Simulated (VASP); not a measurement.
Given:

```yaml
crystal:
  lattice:
    - [-1.56505, 1.56505, 1.56505]
    - [1.56505, -1.56505, 1.56505]
    - [1.56505, 1.56505, -1.56505]
  atoms:
    - { symbol: Mo, position: [0.00000, 0.00000, 0.00000] }
```

All values below come from PBEsol GGA, VASP's PBE PAW potentials (set 64) (plane waves; VASP). Numerical set-up: 480 eV cut-off, 20×20×20 Γ-centred mesh, first-order Methfessel-Paxton smearing of 0.10 eV, potentials Mo_sv.

Each row applies one change to this cell, which was relaxed at other settings and keeps the small stress of the first row; at a fixed cut-off the stress holds a Pulay part, so it need not integrate to ΔE exactly. Stress is in GPa, positive when the cell is compressed.

```
change                             ΔE (meV/atom)    σxx    σyy     σzz  largest shear component, with its sign (GPa)  largest force (eV/Å)
---------------------------------  -------------  -----  -----  ------  --------------------------------------------  --------------------
none                                         0.0   0.57   0.57    0.57                                          0.00                 0.000
uniaxial strain of +0.5 % along z            0.3  -0.33  -0.33   -1.83                                          0.00                 0.000
uniaxial strain of -0.5 % along z            0.9   1.47   1.47    3.05                                          0.00                 0.000
uniaxial strain of +1.0 % along z            1.7  -1.20  -1.20   -4.16                                          0.00                 0.000
uniaxial strain of -1.0 % along z            3.0   2.39   2.39    5.62                                          0.00                 0.000
uniaxial strain of +1.5 % along z            4.1  -2.05  -2.05   -6.44                                          0.00                 0.000
uniaxial strain of -1.5 % along z            6.4   3.33   3.33    8.29                                          0.00                 0.000
uniaxial strain of +2.0 % along z            7.7  -2.86  -2.86   -8.67                                          0.00                 0.000
uniaxial strain of -2.0 % along z           11.0   4.29   4.29   11.05                                          0.00                 0.000
uniaxial strain of +2.5 % along z           12.3  -3.65  -3.65  -10.85                                          0.00                 0.000
uniaxial strain of -2.5 % along z           17.0   5.27   5.27   13.91                                          0.00                 0.000
uniaxial strain of +3.0 % along z           17.9  -4.40  -4.40  -12.99                                          0.00                 0.000
uniaxial strain of -3.0 % along z           24.3   6.27   6.27   16.86                                          0.00                 0.000
```

Failed runs are left out, and for metals the shear rows, which the mesh's noise covers.

The compound is Mo in the bcc structure.
